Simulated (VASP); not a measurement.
Level of theory: PBE GGA, VASP's PBE PAW potentials (set 64) (plane waves; VASP).

A VASP calculation is set up with these files.

File POSCAR:
```
Li53
1.0
 10.3114299576   0.0000000000   0.0000000000
  0.0000000000  10.3114299576   0.0000000000
  0.0000000000   0.0000000000  10.3114299576
Li
53
Direct
 -0.0028060000   0.0000110000  -0.0000240000
  0.3312350000  -0.0020510000  -0.0016130000
  0.6662000000  -0.0014440000  -0.0023840000
 -0.0008850000   0.3314240000   0.0021690000
  0.0025840000  -0.0026430000   0.3344740000
  0.1670840000   0.1689480000   0.1676230000
  0.3336070000   0.3344930000  -0.0006510000
  0.3344480000   0.0018620000   0.3331370000
  0.5025240000   0.1684070000   0.1694370000
  0.6647730000   0.3334540000   0.0025530000
  0.6675240000   0.0020680000   0.3360320000
  0.8315310000   0.1651950000   0.1688060000
  0.0023280000   0.6681470000  -0.0008770000
 -0.0002090000   0.3339670000   0.3333120000
  0.1665400000   0.4996310000   0.1687890000
  0.3315420000   0.6677420000   0.0011660000
  0.0024370000  -0.0026390000   0.6675100000
  0.1674580000   0.1664470000   0.4974390000
  0.3306890000   0.3314400000   0.3350210000
  0.4980670000   0.4979300000   0.1658240000
  0.6665780000   0.6678000000   0.0017260000
  0.3319970000   0.0023470000   0.6639320000
  0.4992840000   0.1649450000   0.4990990000
  0.6663460000   0.3333230000   0.3328420000
  0.8316960000   0.4983760000   0.1651330000
  0.6679790000  -0.0004820000   0.6671470000
  0.8333010000   0.1662660000   0.5013450000
  0.0003220000   0.6655360000   0.3360310000
  0.1650900000   0.8312630000   0.1673250000
 -0.0000460000   0.3315180000   0.6644280000
  0.1668930000   0.4987930000   0.4977250000
  0.3332790000   0.6674240000   0.3306860000
  0.5000010000   0.8309470000   0.1683360000
  0.1681450000   0.1653040000   0.8310460000
  0.3357240000   0.3334330000   0.6645670000
  0.6644460000   0.6686240000   0.3335970000
  0.8319640000   0.8337680000   0.1656000000
  0.5016710000   0.1666270000   0.8359990000
  0.6667830000   0.3356430000   0.6652330000
  0.8334560000   0.5000330000   0.5017940000
  0.8308870000   0.1685930000   0.8350770000
 -0.0005370000   0.6640100000   0.6681980000
  0.1676920000   0.8357340000   0.5003450000
  0.1693470000   0.4989020000   0.8324100000
  0.3346560000   0.6678210000   0.6679580000
  0.5022580000   0.8345750000   0.5010440000
  0.5019660000   0.5008320000   0.8322030000
  0.6685510000   0.6652040000   0.6678340000
  0.8335390000   0.8326500000   0.4981580000
  0.8355440000   0.4975940000   0.8350730000
  0.1677180000   0.8331160000   0.8342730000
  0.4987550000   0.8354050000   0.8314910000
  0.8337900000   0.8331250000   0.8343260000
```

File KPOINTS:
```
Automatic mesh
0
Monkhorst-Pack
2 2 2
0 0 0
```

INCAR:
```
SYSTEM=Li53
PREC=Normal; ENCUT=400; LREAL=Auto
LASPH=.TRUE.; ISYM=0
EDIFF=1E-5; NELM=100; NELMIN=4
ALGO=Fast
ISMEAR=1; SIGMA=0.1
GGA=PE
IBRION=2; NSW=60; ISIF=2
EDIFFG=-0.03
LWAVE=.FALSE.; LCHARG=.FALSE.
```

POTCAR, in this order: Li (PBE.64 set). Program: vasp_std.

The run wrote:

OSZICAR:
```
...
DAV:   5    -0.999433039859E+02   -0.21624E-02   -0.21611E-02   496   0.370E-01    0.175E+00
RMM:   6    -0.994862939079E+02    0.45701E+00   -0.46660E-01   424   0.724E-01    0.892E-01
RMM:   7    -0.994208583436E+02    0.65436E-01   -0.10469E-01   424   0.549E-01    0.529E-01
RMM:   8    -0.993983358013E+02    0.22523E-01   -0.57963E-02   424   0.363E-01    0.212E-01
RMM:   9    -0.993966525803E+02    0.16832E-02   -0.91111E-03   432   0.211E-01    0.738E-02
RMM:  10    -0.993967195195E+02   -0.66939E-04   -0.28120E-03   441   0.122E-01    0.307E-02
RMM:  11    -0.993967428137E+02   -0.23294E-04   -0.60236E-04   439   0.584E-02    0.872E-03
RMM:  12    -0.993967581635E+02   -0.15350E-04   -0.16992E-04   428   0.328E-02    0.428E-03
RMM:  13    -0.993967600847E+02   -0.19212E-05   -0.28373E-05   319   0.137E-02
   1 F= -.99396760E+02 E0= -.99393090E+02  d E =-.993968E+02
       N       E                     dE             d eps       ncg     rms          rms(c)
DAV:   1    -0.994061172657E+02   -0.93591E-02   -0.12308E-02   528   0.270E-01    0.325E-02
RMM:   2    -0.994060202692E+02    0.96997E-04   -0.51607E-04   424   0.562E-02    0.127E-02
RMM:   3    -0.994060098226E+02    0.10447E-04   -0.12337E-04   424   0.322E-02    0.452E-03
RMM:   4    -0.994060096969E+02    0.12573E-06   -0.25528E-05   373   0.145E-02
   2 F= -.99406010E+02 E0= -.99402307E+02  d E =-.924961E-02
       N       E                     dE             d eps       ncg     rms          rms(c)
DAV:   1    -0.994309640240E+02   -0.24954E-01   -0.11113E-01   454   0.808E-01    0.974E-02
RMM:   2    -0.994301032481E+02    0.86078E-03   -0.46789E-03   424   0.169E-01    0.382E-02
RMM:   3    -0.994300119871E+02    0.91261E-04   -0.11313E-03   424   0.977E-02    0.134E-02
RMM:   4    -0.994300122858E+02   -0.29875E-06   -0.22924E-04   424   0.438E-02    0.517E-03
RMM:   5    -0.994300177059E+02   -0.54200E-05   -0.70948E-05   420   0.281E-02
   3 F= -.99430018E+02 E0= -.99426251E+02  d E =-.332576E-01
       N       E                     dE             d eps       ncg     rms          rms(c)
DAV:   1    -0.994646530378E+02   -0.34641E-01   -0.44573E-01   424   0.162E+00    0.193E-01
RMM:   2    -0.994612761389E+02    0.33769E-02   -0.18651E-02   424   0.339E-01    0.763E-02
RMM:   3    -0.994609004452E+02    0.37569E-03   -0.45732E-03   424   0.196E-01    0.258E-02
RMM:   4    -0.994609075870E+02   -0.71418E-05   -0.90183E-04   424   0.873E-02    0.101E-02
RMM:   5    -0.994609294551E+02   -0.21868E-04   -0.28018E-04   425   0.561E-02    0.496E-03
RMM:   6    -0.994609385887E+02   -0.91336E-05   -0.94653E-05   449   0.284E-02
   4 F= -.99460939E+02 E0= -.99457175E+02  d E =-.641785E-01
       N       E                     dE             d eps       ncg     rms          rms(c)
DAV:   1    -0.994688671665E+02   -0.79377E-02   -0.17635E+00   424   0.323E+00    0.380E-01
RMM:   2    -0.994558476995E+02    0.13019E-01   -0.73351E-02   424   0.674E-01    0.153E-01
RMM:   3    -0.994542387832E+02    0.16089E-02   -0.18448E-02   424   0.389E-01    0.487E-02
RMM:   4    -0.994542900813E+02   -0.51298E-04   -0.34637E-03   424   0.173E-01    0.199E-02
RMM:   5    -0.994543748140E+02   -0.84733E-04   -0.11000E-03   427   0.111E-01    0.960E-03
RMM:   6    -0.994544122069E+02   -0.37393E-04   -0.38724E-04   516   0.560E-02    0.599E-03
RMM:   7    -0.994544148127E+02   -0.26058E-05   -0.27337E-05   336   0.114E-02
   5 F= -.99454415E+02 E0= -.99451064E+02  d E =-.576547E-01
       N       E                     dE             d eps       ncg     rms          rms(c)
DAV:   1    -0.994740926672E+02   -0.19680E-01   -0.58710E-01   424   0.186E+00    0.220E-01
RMM:   2    -0.994697019095E+02    0.43908E-02   -0.24177E-02   424   0.386E-01    0.873E-02
RMM:   3    -0.994691899250E+02    0.51198E-03   -0.59967E-03   424   0.223E-01    0.286E-02
RMM:   4    -0.994692013716E+02   -0.11447E-04   -0.11672E-03   424   0.995E-02    0.110E-02
RMM:   5    -0.994692295649E+02   -0.28193E-04   -0.36013E-04   425   0.638E-02    0.549E-03
RMM:   6    -0.994692416962E+02   -0.12131E-04   -0.12578E-04   478   0.324E-02    0.313E-03
RMM:   7    -0.994692427993E+02   -0.11031E-05   -0.11262E-05   307   0.885E-03
   6 F= -.99469243E+02 E0= -.99465600E+02  d E =-.724827E-01
       N       E                     dE             d eps       ncg     rms          rms(c)
DAV:   1    -0.994806491862E+02   -0.11407E-01   -0.66126E-02   424   0.646E-01    0.484E-02
RMM:   2    -0.994805203023E+02    0.12888E-03   -0.18680E-03   424   0.112E-01    0.209E-02
RMM:   3    -0.994805152512E+02    0.50511E-05   -0.35543E-04   424   0.602E-02    0.110E-02
RMM:   4    -0.994805125466E+02    0.27046E-05   -0.10605E-04   424   0.285E-02    0.383E-03
RMM:   5    -0.994805153592E+02   -0.28126E-05   -0.31240E-05   357   0.179E-02
   7 F= -.99480515E+02 E0= -.99476918E+02  d E =-.112726E-01
       N       E                     dE             d eps       ncg     rms          rms(c)
DAV:   1    -0.995057244070E+02   -0.25212E-01   -0.59946E-01   424   0.194E+00    0.147E-01
RMM:   2    -0.995045571451E+02    0.11673E-02   -0.17257E-02   424   0.338E-01    0.634E-02
RMM:   3    -0.995045118498E+02    0.45295E-04   -0.32683E-03   424   0.182E-01    0.334E-02
RMM:   4    -0.995044873198E+02    0.24530E-04   -0.97340E-04   425   0.861E-02    0.117E-02
RMM:   5    -0.995045138541E+02   -0.26534E-04   -0.28921E-04   443   0.542E-02    0.631E-03
RMM:   6    -0.995045212168E+02   -0.73627E-05   -0.73417E-05   409   0.241E-02
   8 F= -.99504521E+02 E0= -.99501139E+02  d E =-.352784E-01
       N       E                     dE             d eps       ncg     rms          rms(c)
DAV:   1    -0.995063231312E+02   -0.18093E-02   -0.24202E+00   424   0.389E+00    0.303E-01
RMM:   2    -0.995011163534E+02    0.52068E-02   -0.71730E-02   424   0.678E-01    0.131E-01
RMM:   3    -0.995008198009E+02    0.29655E-03   -0.13492E-02   424   0.366E-01    0.682E-02
RMM:   4    -0.995006770230E+02    0.14278E-03   -0.40254E-03   424   0.173E-01    0.231E-02
RMM:   5    -0.995007832954E+02   -0.10627E-03   -0.11801E-03   441   0.109E-01    0.122E-02
RMM:   6    -0.995008146215E+02   -0.31326E-04   -0.31548E-04   472   0.493E-02    0.589E-03
RMM:   7    -0.995008186011E+02   -0.39796E-05   -0.46425E-05   365   0.179E-02
   9 F= -.99500819E+02 E0= -.99498153E+02  d E =-.315758E-01
       N       E                     dE             d eps       ncg     rms          rms(c)
DAV:   1    -0.995144160530E+02   -0.13601E-01   -0.79334E-01   424   0.223E+00    0.173E-01
RMM:   2    -0.995127076982E+02    0.17084E-02   -0.23326E-02   424   0.392E-01    0.755E-02
RMM:   3    -0.995125988283E+02    0.10887E-03   -0.46361E-03   424   0.214E-01    0.385E-02
RMM:   4    -0.995125584190E+02    0.40409E-04   -0.13705E-03   424   0.102E-01    0.131E-02
RMM:   5    -0.995125948141E+02   -0.36395E-04   -0.40907E-04   444   0.643E-02    0.709E-03
RMM:   6    -0.995126061592E+02   -0.11345E-04   -0.11313E-04   436   0.289E-02    0.326E-03
RMM:   7    -0.995126072815E+02   -0.11223E-05   -0.12548E-05   305   0.965E-03
  10 F= -.99512607E+02 E0= -.99509495E+02  d E =-.433645E-01
       N       E                     dE             d eps       ncg     rms          rms(c)
DAV:   1    -0.995222181546E+02   -0.96120E-02   -0.15070E-01   424   0.954E-01    0.123E-01
RMM:   2    -0.995205149256E+02    0.17032E-02   -0.85213E-03   424   0.214E-01    0.470E-02
RMM:   3    -0.995203983929E+02    0.11653E-03   -0.14224E-03   424   0.118E-01    0.210E-02
RMM:   4    -0.995203841692E+02    0.14224E-04   -0.45407E-04   424   0.584E-02    0.620E-03
RMM:   5    -0.995203933645E+02   -0.91954E-05   -0.10920E-04   428   0.341E-02    0.330E-03
RMM:   6    -0.995203964295E+02   -0.30650E-05   -0.32902E-05   364   0.172E-02
  11 F= -.99520396E+02 E0= -.99517379E+02  d E =-.778915E-02
```

### OUTCAR
```
------------------------ aborting loop because EDIFF is reached ----------------------------------------
  FORCE on cell =-STRESS in cart. coord.  units (eV):
  Direction    XX          YY          ZZ          XY          YZ          ZX
  --------------------------------------------------------------------------------------
  Total       -0.2543349     -0.2660160     -0.2561790     -0.0049778     -0.0092455      0.0093560
  in kB       -0.3716720     -0.3887421     -0.3743669     -0.0072743     -0.0135109      0.0136724
  external PRESSURE =      -0.3782603 kB  Pullay stress =       0.0000000 kB
  volume of cell :     1096.37
      direct lattice vectors                 reciprocal lattice vectors
    10.311429958  0.000000000  0.000000000     0.096979760  0.000000000  0.000000000
     0.000000000 10.311429958  0.000000000     0.000000000  0.096979760  0.000000000
     0.000000000  0.000000000 10.311429958     0.000000000  0.000000000  0.096979760
 POSITION                                       TOTAL-FORCE (eV/Angst)
 -----------------------------------------------------------------------------------
      0.00145     10.31094     10.30690         0.000358      0.003729      0.005931
      3.41321      0.00726     10.30559         0.007518     -0.004303      0.011971
      6.90248      0.00622      0.00024        -0.014090     -0.009905     -0.002359
     10.30935      3.41276      0.00414         0.005604      0.008837      0.002346
     10.30455      0.00448      3.41735         0.003394     -0.008118      0.005861
      1.73514      1.72976      1.74809         0.007803      0.009034      0.002774
      3.41385      3.40404      0.00976         0.002045      0.000586      0.000150
      3.41295     10.30219      3.42308         0.001031      0.001688     -0.006894
      5.15972      1.70986      1.72748        -0.000330      0.011718      0.011398
      6.89903      3.40981      0.00608        -0.005026      0.004836     -0.002404
      6.90726     10.29314      3.40938        -0.001156      0.006014      0.006151
      8.57034      1.73783      1.73386        -0.005244      0.002239      0.013702
      0.00388      6.88844      0.00080         0.003151     -0.005886     -0.004609
     10.30590      3.41192      3.40823        -0.002082      0.004396      0.002719
      1.72535      5.15258      1.72328         0.009340      0.001185      0.012954
      3.41049      6.90189      0.00136         0.000467     -0.003611     -0.002192
     10.30633      0.00403      6.89875         0.003832     -0.000028     -0.006347
      1.71953      1.72226      5.15363         0.007449      0.011196     -0.000952
      3.53861      3.52721      3.52976         0.001913      0.003985      0.010435
      5.15330      5.15891      1.59114         0.002234     -0.001560      0.003649
      6.89103      6.90204     10.30918         0.007231     -0.004138     -0.001916
      3.41223      0.00438      6.89721        -0.001044      0.000080     -0.004290
      5.16895      1.57696      5.15339        -0.002758      0.009215      0.000164
      6.77788      3.53221      3.53343        -0.000042      0.006367      0.003419
      8.58837      5.16163      1.72067        -0.014216     -0.001710      0.011774
      6.90352     10.30744      6.90553         0.001953     -0.000333      0.000808
      8.58665      1.72221      5.15384        -0.011565      0.011060      0.002689
      0.00418      6.89955      3.41150        -0.001495     -0.003201      0.003016
      1.73466      8.57687      1.73387         0.008155     -0.003453      0.009672
     10.31055      3.41407      6.89973         0.001952     -0.001969     -0.002327
      1.58643      5.15076      5.15238         0.008867      0.001565      0.000985
      3.53271      6.78213      3.53825         0.000578     -0.004776      0.001287
      5.15595      8.58802      1.72135        -0.002179     -0.006880      0.009507
      1.73702      1.74041      8.57297         0.006823      0.009282     -0.007913
      3.53622      3.52907      6.77071         0.007616      0.001266     -0.003493
      6.77610      6.77475      3.54291        -0.003034     -0.002488      0.000610
      8.58058      8.56570      1.73644        -0.009999     -0.006812      0.000499
      5.15441      1.72232      8.58742         0.004023      0.011304     -0.008848
      6.78233      3.53235      6.78726        -0.007405      0.006546     -0.014701
      8.72822      5.15811      5.16141        -0.010585     -0.000333     -0.004753
      8.57822      1.74065      8.57839        -0.010697      0.009391     -0.009363
      0.00826      6.89283      6.90573         0.000252      0.002334      0.000051
      1.71301      8.59195      5.15823         0.017983     -0.015841      0.005157
      1.72818      5.14702      8.59474         0.012196     -0.002414     -0.012970
      3.54151      6.76517      6.77944        -0.003767      0.005003     -0.008377
      5.15954      8.71860      5.16305        -0.000595     -0.002407      0.001397
      5.15406      5.15037      8.72791        -0.001513      0.000689     -0.003021
      6.78571      6.78277      6.78917        -0.008903     -0.009570     -0.001672
      8.59575      8.58507      5.16485        -0.009010     -0.012947     -0.002247
      8.59153      5.15210      8.58709        -0.011489      0.001417      0.003171
      1.74153      8.57961      8.57192         0.005131     -0.012078     -0.008197
      5.14890      8.59523      8.59295         0.004498     -0.011702     -0.013942
      8.58095      8.57099      8.58419        -0.005172     -0.008497     -0.010460
 -----------------------------------------------------------------------------------
    total drift:                               -0.005058      0.005642     -0.004608
  FREE ENERGIE OF THE ION-ELECTRON SYSTEM (eV)
  ---------------------------------------------------
  free  energy   TOTEN  =       -99.5203964295 eV

  energy  without entropy=      -99.5113427730  energy(sigma->0) =      -99.51737854

 reached required accuracy - stopping structural energy minimisation
```
(Selected blocks of OUTCAR.)

**CONTCAR**
```
Li53
   1.00000000000000
    10.3114299575999997    0.0000000000000000    0.0000000000000000
     0.0000000000000000   10.3114299575999997    0.0000000000000000
     0.0000000000000000    0.0000000000000000   10.3114299575999997
  Li
    53
Direct
     0.0001410167392436    0.9999524580631329    0.9995608349897632
     0.3310123966738609    0.0007042582235663    0.9994338129491361
     0.6694008477180717    0.0006035115470175    0.0000235990821292
     0.9997986435631652    0.3309686729200082    0.0004015663205884
     0.9993330287606677    0.0004343688436077    0.3314133797459868
     0.1682730003135925    0.1677520332071423    0.1695293303273770
     0.3310743490258249    0.3301230938915789    0.0009466765743968
     0.3309873966009274    0.9991042501806010    0.3319699027187186
     0.5003881831905137    0.1658222926081212    0.1675304509364318
     0.6690660952781767    0.3306823901623734    0.0005899145555902
     0.6698639908520658    0.9982266864802113    0.3306405258282729
     0.8311495051189517    0.1685343025070865    0.1681493205961185
     0.0003758433463508    0.6680397014432364    0.0000777816769360
     0.9994639010531831    0.3308876527100639    0.3305290526784476
     0.1673241893059969    0.4996955834947487    0.1671232698907864
     0.3307489705377306    0.6693436109872872    0.0001323684944125
     0.9995056742518934    0.0003907151645932    0.6690395249123161
     0.1667599118670890    0.1670240428776407    0.4997980330577587
     0.3431731125025059    0.3420677887788946    0.3423155892143290
     0.4997661495352136    0.5003094367535980    0.1543086038291789
     0.6682900888711669    0.6693583524532521    0.9997813603111744
     0.3309173672007160    0.0004246588669575    0.6688896056867472
     0.5012835163365668    0.1529332288597610    0.4997743261973951
     0.6573172051863754    0.3425529166757201    0.3426709140053996
     0.8328982251325140    0.5005737664981860    0.1668697532660419
     0.6695015230442936    0.9996134930025140    0.6696966983232251
     0.8327311481668821    0.1670196318940467    0.4998182658142408
     0.0004058187989927    0.6691163110274903    0.3308462866090701
     0.1682270331027902    0.8317826025992073    0.1681501424478551
     0.9999150114297183    0.3310958492428446    0.6691340291291351
     0.1538519062448439    0.4995190242906222    0.4996765680012009
     0.3426011746647142    0.6577296959799760    0.3431382508152427
     0.5000224765388595    0.8328637980941439    0.1669359511402980
     0.1684555823370779    0.1687847400063506    0.8314046161514511
     0.3429416005540671    0.3422484840065578    0.6566215777213414
     0.6571449075054174    0.6570132417731274    0.3435905505498318
     0.8321422790403772    0.8306999623040735    0.1683995897088628
     0.4998730404769988    0.1670303791707461    0.8328061668377774
     0.6577483236042113    0.3425662476001587    0.6582264664876137
     0.8464609378455871    0.5002322326337035    0.5005518743713828
     0.8319138661533392    0.1688079607449000    0.8319305983476065
     0.0008005717842038    0.6684648754538075    0.6697160807604011
     0.1661273447213436    0.8332452927025132    0.5002442232260715
     0.1675983410998092    0.4991569911233432    0.8335158418598679
     0.3434547471661767    0.6560844455147712    0.6574688857592405
     0.5003708632614606    0.8455278933455603    0.5007116204605724
     0.4998395818376085    0.4994816448530765    0.8464304110324362
     0.6580761900170919    0.6577918687661468    0.6584122932144840
     0.8336136312625413    0.8325775423203745    0.5008856687718678
     0.8332045604395503    0.4996495387968866    0.8327743618398838
     0.1688931886047824    0.8320486702735198    0.8313023919118935
     0.4993392636430315    0.8335631711690076    0.8333425851754263
     0.8321784776918825    0.8312126371121596    0.8324925056862712
```

At this cut-off the stress carries a Pulay error, which pulls relaxed volumes low.

The cell is a supercell with a defect, built from Li (bcc): Li into a Li vacancy. The run is not spin-polarised, so no state with unpaired spins was tried.
